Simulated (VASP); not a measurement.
Consider the following.

```xyz
2
Lattice="0.0000 2.4489 2.4489 2.4489 0.0000 2.4489 2.4489 2.4489 0.0000" Properties=species:S:1:pos:R:3 pbc="T T T"
Eu     0.0000     0.0000     0.0000
O      2.4489     2.4489     2.4489
```

Method: PBEsol GGA, VASP's PBE PAW potentials (set 64) (plane waves; VASP). Numerical set-up: 600 eV cut-off, 8×8×8 Γ-centred mesh, Gaussian smearing of 0.050 eV, potentials Eu_2 O.

The 4f electrons are frozen in the core of the lanthanide potential, so 4f levels, which can set the real gap, and their magnetism are missing. The cell at this level is also clearly smaller than the measured one of EuO, so the volumes and gaps below describe this model rather than the real crystal.

Each relaxation starts from this cell; other phases were not tried.

Task: The cell is relaxed at 2 GPa. What happens?

Result: The volume per atom goes from 14.69 to 14.45 Å³ (-1.6 %), and the cell becomes a = b = c = 4.872 Å, α = β = γ = 90.00°, space group Fm-3m. The gap on the mesh goes from 2.46 to 2.41 eV.

Task: The cell is relaxed at 20 GPa. What happens?

Result: The volume per atom goes from 14.69 to 13.03 Å³ (-11.3 %), and the cell becomes a = b = c = 4.7062 Å, α = β = γ = 90.00°, space group Fm-3m. The gap on the mesh goes from 2.46 to 1.76 eV.

Failed runs are left out, and for metals the shear rows, which the mesh's noise covers.

The compound is EuO in the rock salt structure.
